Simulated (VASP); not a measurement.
# MnSi₃₁C₃₂: zero-field splitting by spin-spin coupling

MnSi₃₁C₃₂, defect, 64 atoms in the cell. PBE, spin-spin zero-field splitting; PAW potentials Si, C, Mn_pv (PBE set).

Spin moment (muB): 3.

## Input

INCAR.step1:
```
  PREC = Normal
  ENCUT = 400
  EDIFF = 1E-6
  NELM = 200
  ALGO = Normal
  ISMEAR = 0
  SIGMA = 0.01
  LREAL = Auto
  LASPH = True
  LMAXMIX = 4
  LORBIT = 11
  LWAVE = True
  LCHARG = False
  GGA = PE
  ISYM = 0
  ISPIN = 2
  MAGMOM = 0.0469 0.0469 0.0469 0.0469 0.0469 0.0469 0.0469 0.0469 0.0469 0.0469 0.0469 0.0469 0.0469 0.0469 0.0469 0.0469 0.0469 0.0469 0.0469 0.0469 0.0469 0.0469 0.0469 0.0469 0.0469 0.0469 0.0469 0.0469 0.0469 0.0469 0.0469 0.0469 0.0469 0.0469 0.0469 0.0469 0.0469 0.0469 0.0469 0.0469 0.0469 0.0469 0.0469 0.0469 0.0469 0.0469 0.0469 0.0469 0.0469 0.0469 0.0469 0.0469 0.0469 0.0469 0.0469 0.0469 0.0469 0.0469 0.0469 0.0469 0.0469 0.0469 0.0469 0.0469
  NBANDS = 156
  IBRION = 2
  NSW = 80
  EDIFFG = -0.01
  NUPDOWN = 3
```

INCAR.step2, as INCAR.step1 but for:
```
- LREAL = Auto
- LASPH = True
- LWAVE = True
- LCHARG = False
- ISYM = 0
- IBRION = 2
- NSW = 80
- EDIFFG = -0.01
+ LREAL = F
+ LASPH = T
+ LWAVE = F
+ LCHARG = F
+ ISYM = 3
+ LDMATRIX = T
+ PRECFOCK = Fast
```

KPOINTS:
```
k-points
0
Gamma
  1 1 1
```

POSCAR.step1:
```
MnSi31C32
1.0
    8.7600000000      0.0000000000      0.0000000000
    0.0000000000      8.7600000000      0.0000000000
    0.0000000000      0.0000000000      8.7600000000
Si C Mn
31 32 1
Direct
   -0.0016144200      0.2498978300      0.2490293500
    0.2510865800     -0.0000347500      0.2519015300
    0.2508394000      0.2509538100      0.0002633100
    0.0002382100      0.0007457500      0.5010532700
   -0.0008111500      0.2505619600      0.7529921100
    0.2498976100     -0.0002917200      0.7492095100
    0.2483463900      0.2513571800      0.5000696000
    0.0003420400      0.5021059800      0.0028643700
   -0.0010143200      0.7512038300      0.2507121500
    0.2504561600      0.5005479200      0.2499754100
    0.2518165300      0.7507039400      0.0003961500
    0.0014262800      0.5010263500      0.5005283000
    0.0003762000      0.7520073700      0.7505848200
    0.2499006600      0.4990247200      0.7496105000
    0.2488049100      0.7501260900      0.5002966200
    0.4976622000      0.0000241100      0.0007441900
    0.5001932500      0.2489133000      0.2514514000
    0.7492080600     -0.0013992600      0.2487692100
    0.7499863100      0.2511248700      0.0013333100
    0.5002420800     -0.0013600500      0.4992526400
    0.4989774300      0.2497984800      0.7479767400
    0.7501287100      0.0007380600      0.7498314300
    0.7505267000      0.2489298500      0.4983405700
    0.4992739500      0.5013219800      0.0011768300
    0.4994795000      0.7513751500      0.2496300400
    0.7517267900      0.5005517800      0.2494848700
    0.7509086100      0.7491163400     -0.0010676400
    0.4983441100      0.5002951900      0.4999393200
    0.4999119700      0.7495321300      0.7516414200
    0.7495164300      0.4991741900      0.7514225000
    0.7516224700      0.7503868300      0.4980136700
    0.1243154000      0.1256996600      0.1250202300
    0.1267740600      0.3734396000      0.3757744100
    0.3742842100      0.1265103200      0.3749142500
    0.3761765400      0.3742608100      0.1233909800
    0.1237324400      0.1243074200      0.6238301200
    0.1263703900      0.3765284400      0.8753117000
    0.3738194100      0.1248648700      0.8742169200
    0.3766599000      0.3753606700      0.6255587200
    0.1245437400      0.6227039700      0.1241197100
    0.1237253100      0.8754226700      0.3751102100
    0.3740849000      0.6245563800      0.3767882200
    0.3739048600      0.8739521100      0.1247393400
    0.1242019000      0.6245105600      0.6256066800
    0.1269774200      0.8729686100      0.8749791700
    0.3750473000      0.6249041900      0.8747864000
    0.3746114500      0.8761463400      0.6244690200
    0.6248546600      0.1249998700      0.1251227100
    0.6248049500      0.3761406900      0.3749900900
    0.8751987000      0.1249412600      0.3738549900
    0.8740525500      0.3738013600      0.1252199200
    0.6241855100      0.1237883700      0.6252718100
    0.6255993500      0.3729899400      0.8769288500
    0.8750368500      0.1248799500      0.8762177800
    0.8750796900      0.3743106600      0.6275052200
    0.6237735200      0.6248885600      0.1259671200
    0.6237789400      0.8748835300      0.3754412800
    0.8777416100      0.6239808300      0.3749455900
    0.8757519500      0.8750925200      0.1236268900
    0.6254659000      0.6251227700      0.6255087100
    0.6262916300      0.8761566200      0.8754654800
    0.8753545500      0.6237460400      0.8748466700
    0.8752515100      0.8745422200      0.6251114300
   -0.0009421500      0.0017515100      0.0024567100
```

Commands (each step's output is kept before the next begins):
```
cat potpaw_PBE.64/Si/POTCAR potpaw_PBE.64/C/POTCAR potpaw_PBE.64/Mn_pv/POTCAR > POTCAR
cp INCAR.step1 INCAR
cp POSCAR.step1 POSCAR
mpirun -np 4 vasp_gam > vasp.out
cp CONTCAR POSCAR
rm WAVECAR CHG
cp INCAR.step2 INCAR
mpirun -np 4 vasp_gam > vasp.out
```

## Result

- D (MHz): 4641
- D (cm^-1): 0.155
- E (MHz): 2

Limits: The spin-orbit part of D isn't included; other total spins weren't compared; the defect repeats every 8.8 Å, so neighbours still act on it.

VASP 6.6.1 took 712 s on 4 cores (Intel Xeon Platinum 8259CL @ 2.50GHz (Skylake/Cascade Lake)), a shared host.
